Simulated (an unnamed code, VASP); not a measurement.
**Li: VASP beside the unnamed code**

Wanted: the spread between two codes on one cell, functional and k mesh. The cell is taken from a series of runs on this material, whose earlier steps may have relaxed, scaled, displaced or heated it; both programs get it as it stands.

Method: plane waves, with VASP 6.6.1 beside it; PBE, in the unnamed code.

**1. The structure**

The cell holds 3 atoms: 3 Li. Cell: a = 2.975 Å, b = 2.975 Å, c = 32.436 Å, α = 90.0°, β = 90.0°, γ = 90.0°. Vacuum lies along c.

Coordinates:

```
Li
1.0
     2.97495    0.00000    0.00000
     0.00000    2.97495    0.00000
     0.00000    0.00000   32.43598
Li
3
Direct
  0.00000 0.00000 0.18645
  0.50000 0.50000 0.25419
  0.00000 0.00000 0.32193
```

**2. VASP: zone-centre phonons, PBE**

Second derivatives magnify differences that forces hide, and they need a tight electronic threshold.

Lines of VASP's logs that name or quote its potential files are left out.

The input, INCAR:

```
SYSTEM = Li
PREC = Accurate
ENCUT = 750
EDIFF = 1E-08
NELM = 120
ISMEAR = 1
SIGMA = 0.15
LREAL = .FALSE.
ALGO = Normal
GGA = PE
NBANDS = 10
LORBIT = 11
LWAVE = .FALSE.
LCHARG = .FALSE.
ISIF = 2
IBRION = 8
LASPH = .TRUE.
GGA_COMPAT = .FALSE.
NELMDL = -8
KPAR = 2
```

The input, POSCAR:

```
Li
1.0
    2.9749506271      0.0000000000      0.0000000000
    0.0000000000      2.9749506271      0.0000000000
    0.0000000000      0.0000000000     32.4359833239
Li
3
Direct
    0.0000000000      0.0000000000      0.1864510301
    0.5000000000      0.5000000000      0.2541930028
    0.0000000000      0.0000000000      0.3219349755
```

The input, KPOINTS:

```
Automatic mesh
0
Gamma
12 12 1
0 0 0
```

PAW data sets: Li_sv (PBE family, release 64).

Run with:

```console
$ mpirun -np 2 vasp_std
```

Numbers of over 12 decimals in the logs are rounded to 6 here.

What it wrote:

```text
[banner, memory and clock lines left out]
running    2 mpi-ranks, on    1 nodes
 distrk:  each k-point on    1 cores,    2 groups
 distr:  one band on    1 cores,    1 groups

 POSCAR found type information on POSCAR Li
 POSCAR found :  1 types and       3 ions
 LDA part: xc-table for (Slater+PW92), standard interpolation
 POSCAR, INCAR and KPOINTS ok, starting setup
 FFT: planning ... GRIDC
 FFT: planning ... GRID_SOFT
 FFT: planning ... GRID
 WAVECAR not read
 entering main loop
       N       E                     dE             d eps       ncg     rms          rms(c)
DAV:   1     0.238959796412E+02    0.23896E+02   -0.53387E+03   584   0.772E+02
DAV:   2     0.270049419440E+01   -0.21195E+02   -0.20141E+02   836   0.131E+02
DAV:   3    -0.481196676412E+01   -0.75125E+01   -0.74673E+01  1082   0.525E+01
DAV:   4    -0.583362757181E+01   -0.10217E+01   -0.10194E+01   822   0.289E+01
DAV:   5    -0.596688764734E+01   -0.13326E+00   -0.13321E+00   948   0.789E+00
DAV:   6    -0.596967427979E+01   -0.27866E-02   -0.27865E-02   818   0.131E+00
DAV:   7    -0.596972288157E+01   -0.48602E-04   -0.48602E-04   900   0.185E-01
DAV:   8    -0.596972418371E+01   -0.13021E-05   -0.13021E-05   954   0.283E-02    0.156E+00
DAV:   9    -0.534789349927E+01    0.62183E+00   -0.11456E+00   624   0.223E+00    0.758E-01
DAV:  10    -0.519440851617E+01    0.15348E+00   -0.47625E-01   770   0.156E+00    0.418E-01
DAV:  11    -0.517798091100E+01    0.16428E-01   -0.36305E-02   760   0.544E-01    0.174E-01
DAV:  12    -0.516161644640E+01    0.16364E-01   -0.70552E-02   756   0.566E-01    0.165E-01
DAV:  13    -0.516433303084E+01   -0.27166E-02   -0.14245E-03   790   0.163E-01    0.117E-01
DAV:  14    -0.516757249523E+01   -0.32395E-02   -0.13913E-02   712   0.336E-01    0.523E-02
[...]
DAV:  21    -0.516897104931E+01   -0.10685E-04   -0.64836E-07   686   0.226E-03    0.471E-04
DAV:  22    -0.516897168175E+01   -0.63245E-06   -0.10143E-07   850   0.798E-04    0.198E-04
DAV:  23    -0.516897416594E+01   -0.24842E-05   -0.95452E-08   712   0.635E-04    0.115E-04
DAV:  24    -0.516897457035E+01   -0.40441E-06   -0.52289E-09   660   0.218E-04    0.818E-05
DAV:  25    -0.516897498089E+01   -0.41054E-06   -0.11322E-08   570   0.210E-04    0.190E-05
DAV:  26    -0.516897500860E+01   -0.27708E-07   -0.59195E-10   614   0.810E-05    0.126E-05
DAV:  27    -0.516897503444E+01   -0.25843E-07   -0.40113E-10   520   0.470E-05    0.526E-06
DAV:  28    -0.516897503888E+01   -0.44350E-08   -0.91818E-12   562   0.229E-05
   1 F= -.51689750E+01 E0= -.51685196E+01  d E =-.136642E-02
 Linear response reoptimize wavefunctions to high precision
DAV:   1    -0.516897504015E+01   -0.12744E-08    0.11770E-10   634   0.973E-06
DAV:   2    -0.516897504014E+01    0.84128E-11    0.12570E-10   504   0.351E-06
 Linear response DOF=           4
 Linear response progress:
  Degree of freedom:   1/  4
       N       E                     dE             d eps       ncg     rms          rms(c)
RMM:   1    -0.187256287357E+00   -0.18726E+00    0.15571E+00  1148   0.163E+01
RMM:   2    -0.191451091148E+00   -0.41948E-02   -0.23933E-02  1742   0.124E+00    0.193E-02
RMM:   3    -0.191710672975E+00   -0.25958E-03   -0.34437E-03  2033   0.447E-01    0.109E-02
RMM:   4    -0.191699929189E+00    0.10744E-04   -0.49584E-04  2137   0.197E-01    0.376E-03
RMM:   5    -0.191711749028E+00   -0.11820E-04   -0.12687E-04  2142   0.942E-02    0.239E-03
RMM:   6    -0.191723617778E+00   -0.11869E-04   -0.28876E-05  2279   0.476E-02    0.197E-03
RMM:   7    -0.191742869676E+00   -0.19252E-04   -0.27252E-06  2143   0.101E-02    0.724E-04
RMM:   8    -0.191757608802E+00   -0.14739E-04   -0.29140E-06  2252   0.490E-03    0.197E-04
RMM:   9    -0.191756208315E+00    0.14005E-05   -0.85831E-06  2322   0.221E-03    0.136E-04
RMM:  10    -0.191757916488E+00   -0.17082E-05   -0.90584E-06  2428   0.121E-03    0.590E-05
RMM:  11    -0.191759686246E+00   -0.17698E-05   -0.92478E-06  2301   0.807E-04    0.541E-05
RMM:  12    -0.191759250256E+00    0.43599E-06   -0.95110E-06  2363   0.513E-04    0.246E-05
RMM:  13    -0.191758949182E+00    0.30107E-06   -0.92225E-06  2361   0.406E-04    0.320E-06
RMM:  14    -0.191759013698E+00   -0.64516E-07   -0.96024E-06  2508   0.310E-04    0.383E-06
RMM:  15    -0.191759118212E+00   -0.10451E-06   -0.95233E-06  2374   0.267E-04    0.373E-06
RMM:  16    -0.191759046216E+00    0.71996E-07   -0.96415E-06  2356   0.244E-04    0.273E-06
RMM:  17    -0.191759038240E+00    0.79763E-08   -0.94939E-06  2415   0.220E-04    0.382E-06
RMM:  18    -0.191759072689E+00   -0.34449E-07   -0.94644E-06  2201   0.208E-04    0.280E-06
RMM:  19    -0.191759068508E+00    0.41805E-08   -0.92785E-06  2122   0.196E-04    0.363E-06
RMM:  20    -0.191759077503E+00   -0.89945E-08   -0.91559E-06  2058   0.187E-04    0.388E-06
RMM:  21    -0.191759077634E+00   -0.13120E-09   -0.89439E-06  1909   0.180E-04    0.453E-06
RMM:  22    -0.191759075010E+00    0.26241E-08   -0.87608E-06  1981   0.174E-04    0.519E-06
RMM:  23    -0.191759076489E+00   -0.14795E-08   -0.85407E-06  1800   0.168E-04    0.572E-06
RMM:  24    -0.191759102878E+00   -0.26388E-07   -0.83304E-06  2100   0.164E-04    0.502E-06
 first order change of Fermi-energy  -0.51640E-03
 force on displaced ion       1 direction 1 :  -0.312   0.000  -0.001
 Linear response progress:
[...]
RMM:   6    -0.198509893600E+00    0.23933E-05   -0.15206E-05  1310   0.551E-02    0.209E-03
RMM:   7    -0.198513042653E+00   -0.31491E-05    0.19989E-05  1418   0.116E-02    0.139E-03
RMM:   8    -0.198525433507E+00   -0.12391E-04    0.14670E-06  1300   0.469E-03    0.444E-04
RMM:   9    -0.198529869584E+00   -0.44361E-05    0.15461E-06  1398   0.226E-03    0.223E-04
RMM:  10    -0.198531839576E+00   -0.19700E-05    0.83378E-07  1417   0.126E-03    0.132E-04
RMM:  11    -0.198534089489E+00   -0.22499E-05   -0.10883E-07  1381   0.795E-04    0.112E-04
RMM:  12    -0.198533415693E+00    0.67380E-06    0.18834E-06  1409   0.545E-04    0.486E-05
RMM:  13    -0.198533411440E+00    0.42537E-08    0.22777E-06  1384   0.404E-04    0.439E-05
RMM:  14    -0.198533561265E+00   -0.14983E-06    0.15411E-06  1393   0.314E-04    0.301E-05
RMM:  15    -0.198533624981E+00   -0.63717E-07    0.90489E-07  1403   0.148E-04    0.262E-05
RMM:  16    -0.198533669266E+00   -0.44285E-07    0.62970E-07  1411   0.114E-04    0.126E-05
RMM:  17    -0.198533627695E+00    0.41571E-07    0.51847E-07  1419   0.939E-05    0.597E-06
RMM:  18    -0.198533610866E+00    0.16829E-07    0.40480E-07  1438   0.718E-05    0.426E-06
RMM:  19    -0.198533596342E+00    0.14525E-07    0.27416E-07  1367   0.564E-05    0.208E-06
RMM:  20    -0.198533595580E+00    0.76115E-09    0.21897E-07  1357   0.518E-05    0.254E-06
RMM:  21    -0.198533603342E+00   -0.77613E-08    0.17132E-07  1352   0.442E-05    0.135E-06
RMM:  22    -0.198533606333E+00   -0.29912E-08    0.14722E-07  1349   0.415E-05    0.655E-07
RMM:  23    -0.198533601974E+00    0.43584E-08    0.11620E-07  1307   0.388E-05    0.713E-07
RMM:  24    -0.198533603921E+00   -0.19471E-08    0.91184E-08  1262   0.373E-05    0.293E-07
 first order change of Fermi-energy   0.18103E+00
 force on displaced ion       1 direction 3 :   0.000   0.000  -0.763
 Linear response progress:
  Degree of freedom:   3/  4
       N       E                     dE             d eps       ncg     rms          rms(c)
RMM:   1    -0.186752680010E+00   -0.18675E+00    0.14458E+00  1351   0.123E+01
RMM:   2    -0.190251714979E+00   -0.34990E-02   -0.22877E-02  1821   0.905E-01    0.229E-02
RMM:   3    -0.190595434804E+00   -0.34372E-03   -0.33864E-03  1948   0.317E-01    0.117E-02
RMM:   4    -0.190591991343E+00    0.34435E-05   -0.56143E-04  2035   0.139E-01    0.236E-03
RMM:   5    -0.190611241341E+00   -0.19250E-04   -0.24868E-05  2088   0.206E-02    0.121E-03
RMM:   6    -0.190633213998E+00   -0.21973E-04   -0.56493E-06  2105   0.896E-03    0.637E-04
RMM:   7    -0.190660249276E+00   -0.27035E-04   -0.40679E-07  2090   0.523E-03    0.171E-04
RMM:   8    -0.190663897210E+00   -0.36479E-05   -0.24515E-06  2256   0.174E-03    0.664E-05
RMM:   9    -0.190663253734E+00    0.64348E-06   -0.21106E-06  2312   0.813E-04    0.408E-05
RMM:  10    -0.190663253478E+00    0.25583E-09    0.32608E-06  2430   0.448E-04    0.383E-05
RMM:  11    -0.190663600573E+00   -0.34709E-06    0.25794E-06  2214   0.274E-04    0.318E-05
RMM:  12    -0.190663800988E+00   -0.20042E-06    0.14823E-06  2159   0.190E-04    0.211E-05
RMM:  13    -0.190664420475E+00   -0.61949E-06    0.10765E-06  2004   0.183E-04    0.204E-05
RMM:  14    -0.190664168445E+00    0.25203E-06    0.55908E-07  2157   0.104E-04    0.101E-05
RMM:  15    -0.190663918801E+00    0.24964E-06    0.27562E-07  2119   0.833E-05    0.614E-06
RMM:  16    -0.190663860078E+00    0.58724E-07    0.14230E-08  2266   0.609E-05    0.823E-06
RMM:  17    -0.190663969927E+00   -0.10985E-06    0.19754E-07  2149   0.512E-05    0.413E-06
RMM:  18    -0.190664032549E+00   -0.62623E-07   -0.34033E-08  2206   0.428E-05    0.262E-06
RMM:  19    -0.190664070487E+00   -0.37938E-07    0.74184E-08  2108   0.378E-05    0.214E-06
RMM:  20    -0.190664097043E+00   -0.26556E-07    0.79947E-09  2007   0.351E-05    0.149E-06
RMM:  21    -0.190664075407E+00    0.21636E-07    0.22792E-08  1940   0.332E-05    0.804E-07
RMM:  22    -0.190664067289E+00    0.81185E-08   -0.63701E-10  1921   0.311E-05    0.106E-06
 first order change of Fermi-energy   0.57468E-04
 force on displaced ion       2 direction 1 :  -0.695   0.000   0.000
 Linear response progress:
  Degree of freedom:   4/  4
       N       E                     dE             d eps       ncg     rms          rms(c)
RMM:   1    -0.191392729221E+00   -0.19139E+00    0.20387E+00   883   0.139E+01
RMM:   2    -0.194423695139E+00   -0.30310E-02   -0.22053E-02  1121   0.934E-01    0.572E-02
RMM:   3    -0.194444501314E+00   -0.20806E-04   -0.67739E-04  1415   0.386E-01    0.595E-02
RMM:   4    -0.194037507597E+00    0.40699E-03   -0.45952E-04  1258   0.178E-01    0.137E-02
RMM:   5    -0.194028852057E+00    0.86555E-05   -0.28811E-05  1246   0.921E-02    0.730E-03
RMM:   6    -0.194014219959E+00    0.14632E-04    0.12020E-04  1261   0.548E-02    0.189E-03
RMM:   7    -0.194024576543E+00   -0.10357E-04    0.10598E-04  1371   0.224E-02    0.130E-03
RMM:   8    -0.194046489371E+00   -0.21913E-04    0.16257E-04  1257   0.203E-02    0.615E-04
RMM:   9    -0.194054334487E+00   -0.78451E-05    0.12612E-04  1470   0.167E-02    0.424E-04
RMM:  10    -0.194056729817E+00   -0.23953E-05    0.92070E-05  1260   0.171E-02    0.475E-04
RMM:  11    -0.194054325155E+00    0.24047E-05    0.86116E-05  1375   0.156E-02    0.106E-04
RMM:  12    -0.194055016695E+00   -0.69154E-06    0.75601E-05  1441   0.146E-02    0.108E-04
RMM:  13    -0.194058490301E+00   -0.34736E-05    0.68464E-05  1459   0.142E-02    0.361E-05
RMM:  14    -0.194060366255E+00   -0.18760E-05    0.62422E-05  1523   0.136E-02    0.392E-05
[...]
RMM:  30    -0.194067178445E+00   -0.12230E-06    0.82762E-05  1323   0.953E-03    0.195E-04
RMM:  31    -0.194067300159E+00   -0.12171E-06    0.84736E-05  1291   0.935E-03    0.212E-04
RMM:  32    -0.194067415392E+00   -0.11523E-06    0.86629E-05  1288   0.918E-03    0.228E-04
RMM:  33    -0.194067527045E+00   -0.11165E-06    0.88427E-05  1277   0.902E-03    0.244E-04
RMM:  34    -0.194067635169E+00   -0.10812E-06    0.90151E-05  1275   0.885E-03    0.261E-04
RMM:  35    -0.194067739069E+00   -0.10390E-06    0.91779E-05  1267   0.869E-03    0.278E-04
RMM:  36    -0.194067842633E+00   -0.10356E-06    0.93350E-05  1255   0.853E-03    0.295E-04
RMM:  37    -0.194067940185E+00   -0.97553E-07    0.94838E-05  1248   0.837E-03    0.312E-04
 first order change of Fermi-energy   0.14162E-03
 force on displaced ion       2 direction 3 :  -0.000   0.000  -1.641
 Linear response finished
```

Parts of OUTCAR (step 2):

```text
ion  position               nearest neighbor table
   1  0.000  0.000  0.186-
   2  0.500  0.500  0.254-
   3  0.000  0.000  0.322-

  LATTYP: Found a simple tetragonal cell.
 ALAT       =     2.9749506271
 C/A-ratio  =    10.9030324834

 Subroutine GETGRP returns: Found 16 space group operations
 (whereof  8 operations were pure point group operations)

The static configuration has the point symmetry C_4v.
 The point group associated with its full space group is D_4h.

 Found     28 irreducible k-points:

   k-points           NKPTS =     28   k-points in BZ     NKDIM =     28   number of bands    NBANDS=     10

   dimension x,y,z NGX =    28 NGY =   28 NGZ =  294
   dimension x,y,z NGXF=    56 NGYF=   56 NGZF=  588

   ENCUT  =  750.0 eV  55.12 Ry    7.42 a.u.   6.64  6.64 72.43*2*pi/ulx,y,z

   NELECT =       9.0000    total number of electrons

 k-points in reciprocal lattice and weights: Automatic mesh
   0.00000000  0.00000000  0.00000000       0.007
   0.08333333  0.00000000  0.00000000       0.028
   0.16666667  0.00000000  0.00000000       0.028
   0.25000000  0.00000000  0.00000000       0.028
   0.33333333  0.00000000  0.00000000       0.028
   0.41666667  0.00000000  0.00000000       0.028
   0.50000000  0.00000000  0.00000000       0.014
   0.08333333  0.08333333  0.00000000       0.028
   0.16666667  0.08333333  0.00000000       0.056
[...]
0.50000000  0.41666667  0.00000000       0.028
   0.50000000  0.50000000  0.00000000       0.007

 average (electrostatic) potential at core
       1 -68.4377       2 -67.8522       3 -68.4377

  Total       -0.0476054     -0.0476054     -0.0502328      0.0000000     -0.0000000      0.0000000
  in kB       -0.2656933     -0.2656933     -0.2803570      0.0000000     -0.0000000      0.0000000
  external PRESSURE =      -0.2705812 kB  Pullay stress =       0.0000000 kB

  energy-cutoff  :      750.00
  volume of cell :      287.07
      direct lattice vectors                 reciprocal lattice vectors
     2.974950627  0.000000000  0.000000000     0.336140032  0.000000000  0.000000000
     0.000000000  2.974950627  0.000000000     0.000000000  0.336140032  0.000000000
     0.000000000  0.000000000 32.435983324     0.000000000  0.000000000  0.030829958

 POSITION                                       TOTAL-FORCE (eV/Angst)
 -----------------------------------------------------------------------------------
      0.00000      0.00000      6.04772        -0.000000      0.000000      0.000435
      1.48748      1.48748      8.24500         0.000000      0.000000      0.000000
      0.00000      0.00000     10.44228         0.000000      0.000000     -0.000435
 -----------------------------------------------------------------------------------
    total drift:                                0.000000      0.000000     -0.000006

 Eigenvectors and eigenvalues of the dynamical matrix
 ----------------------------------------------------

   1 f  =    9.197587 THz    57.790143 2PiTHz  306.798475 cm-1    38.038146 meV
             X         Y         Z           dx          dy          dz
      0.000000  0.000000  6.047723    -0.000000    0.000000   -0.402254
      1.487475  1.487475  8.245000    -0.000000    0.000000    0.822426
      0.000000  0.000000 10.442277     0.000000    0.000000   -0.402254

   2 f  =    6.019296 THz    37.820352 2PiTHz  200.782104 cm-1    24.893797 meV
             X         Y         Z           dx          dy          dz
      0.000000  0.000000  6.047723     0.339227    0.225269    0.000000
      1.487475  1.487475  8.245000    -0.681044   -0.452258   -0.000000
      0.000000  0.000000 10.442277     0.339227    0.225269    0.000000

   3 f  =    6.019296 THz    37.820352 2PiTHz  200.782104 cm-1    24.893797 meV
             X         Y         Z           dx          dy          dz
      0.000000  0.000000  6.047723     0.225269   -0.339227   -0.000000
      1.487475  1.487475  8.245000    -0.452258    0.681044    0.000000
      0.000000  0.000000 10.442277     0.225269   -0.339227    0.000000

   4 f  =    5.084565 THz    31.947262 2PiTHz  169.602820 cm-1    21.028060 meV
             X         Y         Z           dx          dy          dz
      0.000000  0.000000  6.047723    -0.000000    0.000000   -0.707107
      1.487475  1.487475  8.245000    -0.000000    0.000000   -0.000000
      0.000000  0.000000 10.442277     0.000000    0.000000    0.707107

   5 f  =    3.116727 THz    19.582974 2PiTHz  103.962826 cm-1    12.889742 meV
             X         Y         Z           dx          dy          dz
      0.000000  0.000000  6.047723     0.233457    0.667456   -0.000000
      1.487475  1.487475  8.245000    -0.000000   -0.000000    0.000000
      0.000000  0.000000 10.442277    -0.233457   -0.667456    0.000000

   6 f  =    3.116727 THz    19.582974 2PiTHz  103.962826 cm-1    12.889742 meV
             X         Y         Z           dx          dy          dz
      0.000000  0.000000  6.047723    -0.667456    0.233457    0.000000
      1.487475  1.487475  8.245000     0.000000    0.000000   -0.000000
      0.000000  0.000000 10.442277     0.667456   -0.233457    0.000000

   7 f/i=    0.010802 THz     0.067871 2PiTHz    0.360314 cm-1     0.044673 meV
             X         Y         Z           dx          dy          dz
      0.000000  0.000000  6.047723     0.505615    0.280235    0.000000
      1.487475  1.487475  8.245000     0.503693    0.279170    0.000000
      0.000000  0.000000 10.442277     0.505615    0.280235    0.000000

   8 f/i=    0.010802 THz     0.067871 2PiTHz    0.360314 cm-1     0.044673 meV
             X         Y         Z           dx          dy          dz
      0.000000  0.000000  6.047723     0.280235   -0.505615   -0.000000
      1.487475  1.487475  8.245000     0.279170   -0.503693    0.000000
      0.000000  0.000000 10.442277     0.280235   -0.505615    0.000000

   9 f/i=    0.095153 THz     0.597867 2PiTHz    3.173979 cm-1     0.393523 meV
             X         Y         Z           dx          dy          dz
      0.000000  0.000000  6.047723     0.000000    0.000000    0.581543
      1.487475  1.487475  8.245000     0.000000    0.000000    0.568873
      0.000000  0.000000 10.442277     0.000000   -0.000000    0.581543

 ELASTIC MODULI CONTR FROM IONIC RELAXATION (kBar)
 Direction    XX          YY          ZZ          XY          YZ          ZX
 --------------------------------------------------------------------------------
 XX          -5.1632     -5.1632    -14.0128      0.0000     -0.0000     -0.0000
 YY          -5.1632     -5.1632    -14.0128      0.0000     -0.0000     -0.0000
 ZZ         -14.0128    -14.0128    -38.0306      0.0000     -0.0000     -0.0000
 XY           0.0000      0.0000      0.0000      0.0000      0.0000      0.0000
 YZ          -0.0000     -0.0000     -0.0000      0.0000    -10.7008      0.0000
 ZX          -0.0000     -0.0000     -0.0000      0.0000      0.0000    -10.5584
 --------------------------------------------------------------------------------
```

[end of part 1 of 2]

[Lines on the potential files, build, host, timing and source positions are cut from VASP's logs without a mark.]

[Logs are printed without paths, hosts, clocks, repeated set-up lines and the standing remarks that a program may print on its own settings, such as how far it seeks lower states.]

[Hosts, paths, dates, database ids (printed as entryN), source tags and the programs' standing remarks are cut or masked in the printed files.]

[VASP runs that did not converge can be left out without a line of their own.]
